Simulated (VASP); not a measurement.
Method: LDA (Ceperley-Alder, Perdew-Zunger), VASP's LDA PAW potentials (set 64) (plane waves; VASP).

VASP ran on this input.

**INCAR**
```
# general
SYSTEM  = Cs atom
PREC    = Normal
ENCUT   = 520
LREAL   = .False.
LASPH   = .True.
ISYM    = 0

# electronic loop
EDIFF   = 1E-6
NELM    = 100
ALGO    = Normal
LMAXMIX = 4

# smearing
ISMEAR  = 0
SIGMA   = 0.01

# spin
ISPIN   = 2
MAGMOM  = 1
NUPDOWN = 1

# output
LWAVE   = .True.
LCHARG  = .False.
LORBIT  = 10
```

KPOINTS:
```
Automatic mesh
0
Gamma
1 1 1
0 0 0
```

File POSCAR:
```
Cs atom
1.0
 12.0000000000   0.0000000000   0.0000000000
  0.0000000000  12.5000000000   0.0000000000
  0.0000000000   0.0000000000  13.0000000000
Cs
1
Direct
  0.0000000000   0.0000000000   0.0000000000
```

POTCAR, in this order: Cs_sv (LDA.64 set). Program: vasp_gam.

The run wrote:

**OSZICAR**
```
       N       E                     dE             d eps       ncg     rms          rms(c)
DAV:   1     0.913305354175E+02    0.91331E+02   -0.14111E+03    36   0.477E+02
DAV:   2     0.327189730190E+02   -0.58612E+02   -0.58483E+02    70   0.654E+01
DAV:   3     0.104630299767E+01   -0.31673E+02   -0.31658E+02    54   0.652E+01
DAV:   4     0.452760259027E-01   -0.10010E+01   -0.10010E+01    38   0.175E+01
DAV:   5     0.384701795706E-01   -0.68058E-02   -0.68058E-02    71   0.166E+00    0.244E+00
DAV:   6    -0.476026955473E-01   -0.86073E-01   -0.18786E-01    54   0.231E+00    0.592E-01
DAV:   7    -0.920040982766E-01   -0.44401E-01   -0.25444E-02    55   0.874E-01    0.158E-01
DAV:   8    -0.111025181351E+00   -0.19021E-01   -0.18453E-03    48   0.187E-01    0.808E-02
DAV:   9    -0.120225397377E+00   -0.92002E-02   -0.26857E-04    64   0.643E-02    0.381E-02
DAV:  10    -0.125347874605E+00   -0.51225E-02   -0.11625E-04    39   0.391E-02    0.177E-02
DAV:  11    -0.127792975815E+00   -0.24451E-02   -0.37665E-05    56   0.209E-02    0.776E-03
DAV:  12    -0.128643070771E+00   -0.85009E-03   -0.16736E-05    63   0.118E-02    0.452E-03
DAV:  13    -0.128753280727E+00   -0.11021E-03   -0.48994E-06    56   0.646E-03    0.411E-03
DAV:  14    -0.128841576495E+00   -0.88296E-04   -0.69088E-06    40   0.619E-03    0.277E-03
DAV:  15    -0.128913324921E+00   -0.71748E-04   -0.83255E-06    56   0.464E-03    0.141E-03
DAV:  16    -0.128939667864E+00   -0.26343E-04   -0.33485E-06    56   0.282E-03    0.852E-04
DAV:  17    -0.128949727645E+00   -0.10060E-04   -0.88167E-07    55   0.134E-03    0.604E-04
DAV:  18    -0.128958704410E+00   -0.89768E-05   -0.18674E-06    56   0.142E-03    0.384E-04
DAV:  19    -0.128965363173E+00   -0.66588E-05   -0.12566E-06    56   0.109E-03    0.266E-04
DAV:  20    -0.128971024114E+00   -0.56609E-05   -0.47060E-07    56   0.776E-04    0.160E-04
DAV:  21    -0.128977383295E+00   -0.63592E-05   -0.20499E-07    48   0.507E-04    0.932E-05
DAV:  22    -0.128978825956E+00   -0.14427E-05   -0.47001E-08    48   0.287E-04    0.666E-05
DAV:  23    -0.128979022137E+00   -0.19618E-06   -0.24663E-08    32   0.188E-04
   1 F= -.12897902E+00 E0= -.12897902E+00  d E =-.480527E-12  mag=     1.0000
```

File OUTCAR:
```
------------------------ aborting loop because EDIFF is reached ----------------------------------------
  FORCE on cell =-STRESS in cart. coord.  units (eV):
  Direction    XX          YY          ZZ          XY          YZ          ZX
  --------------------------------------------------------------------------------------
  Total       -0.1019087     -0.0738748     -0.0518102      0.0000001      0.0000005      0.0000002
  in kB       -0.0837312     -0.0606977     -0.0425688      0.0000001      0.0000004      0.0000001
  external PRESSURE =      -0.0623326 kB  Pullay stress =       0.0000000 kB
  volume of cell :     1950.00
      direct lattice vectors                 reciprocal lattice vectors
    12.000000000  0.000000000  0.000000000     0.083333333  0.000000000  0.000000000
     0.000000000 12.500000000  0.000000000     0.000000000  0.080000000  0.000000000
     0.000000000  0.000000000 13.000000000     0.000000000  0.000000000  0.076923077
 POSITION                                       TOTAL-FORCE (eV/Angst)
 -----------------------------------------------------------------------------------
      0.00000      0.00000      0.00000         0.000000      0.000000      0.000000
 -----------------------------------------------------------------------------------
    total drift:                                0.000000      0.000000      0.000000
  FREE ENERGIE OF THE ION-ELECTRON SYSTEM (eV)
  ---------------------------------------------------
  free  energy   TOTEN  =        -0.1289790221 eV

  energy  without entropy=       -0.1289790221  energy(sigma->0) =       -0.12897902

 total charge

# of ion       s       p       d       tot
------------------------------------------
    1        1.859   4.661   0.000   6.520

 magnetization (x)

# of ion       s       p       d       tot
------------------------------------------
    1        0.040  -0.013   0.000   0.027
```
(Selected blocks of OUTCAR.)

**OUTCAR**
```
 val. band max:       -2.2260166071   @ k =   0.0000   0.0000   0.0000

 cond. band min:      -1.7367018086   @ k =   0.0000   0.0000   0.0000


 Fermi energy:        -2.1785896001

 spin component 1

 k-point     1 :       0.0000    0.0000    0.0000
  band No.  band energies     occupation
      1     -26.6534      1.00000
      2     -13.4483      1.00000
      3     -13.4477      1.00000
      4     -13.4467      1.00000
      5      -2.2260      1.00000
      6      -0.6597      0.00000
      7      -0.6347      0.00000
      8      -0.6024      0.00000
      9      -0.5098      0.00000

 Fermi energy:       -13.2808234466

 spin component 2

 k-point     1 :       0.0000    0.0000    0.0000
  band No.  band energies     occupation
      1     -26.6230      1.00000
      2     -13.3862      1.00000
      3     -13.3854      1.00000
      4     -13.3842      1.00000
      5      -1.7367      0.00000
      6      -0.2483      0.00000
      7      -0.2120      0.00000
      8      -0.1666      0.00000
      9      -0.1512      0.00000
```

The atom is in its ground configuration, with one 6s electron above filled 5s and 5p shells. Spin-orbit coupling is left out, though it would split the 5p levels.

The cell is a free atom in a box.
